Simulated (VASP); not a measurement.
YbSi: single point with PBEsol

YbSi:

```
Yb Si
1.0
     3.43908    0.00000    0.00000
     0.00000    3.43908    0.00000
     0.00000    0.00000    3.43908
Yb Si
1 1
Direct
  0.00000 0.00000 0.00000
  0.50000 0.50000 0.50000
```

The cell comes from a database or a generator and needn't be the stable form of this composition.

| Item | Value |
| --- | --- |
| Program | VASP 6.6.1 |
| Task | single point |
| Functional | PBEsol |
| Potentials or basis | VASP PAW PBE potentials, release 64 (Yb, Si) |
| Cutoff | 520 eV |
| k mesh | 8 × 8 × 8 |
| Occupations | gaussian, width 0.05 eV |
| Spin | no spin polarisation |

```
Pressure               : -1.4 GPa
Band gap on the k mesh : none (metal or under the smearing width)
```

Levels at points of the mesh, in eV from the Fermi level:
| k point | band 12 | band 13 | band 14 | band 15 | band 16 | band 17 |
| --- | --- | --- | --- | --- | --- | --- |
| (0.00, 0.00, 0.00) | -0.58 | -0.14 | -0.14 | 2.10 | 2.10 | 2.11 |
| (0.50, 0.00, 0.00) | -0.47 | -0.47 | 0.51 | 0.51 | 1.41 | 5.55 |
| (0.50, 0.50, 0.00) | -0.49 | -0.45 | -0.44 | -0.44 | 3.18 | 3.18 |
| (0.50, 0.50, 0.50) | -0.51 | -0.51 | -0.51 | -0.41 | 4.20 | 4.20 |

It took 110 s on 1 thread of Intel(R) Xeon(R) Platinum 8488C (Sapphire Rapids), on a shared host, peak memory 0.18 GiB.

Caveat: the PAW data sets were made with another functional, which shifts forces and pressure a little; without U or exact exchange the f levels are misplaced, which can shift volumes. Spin polarisation is off, so any magnetic state and its effect on volume and gap are missing.
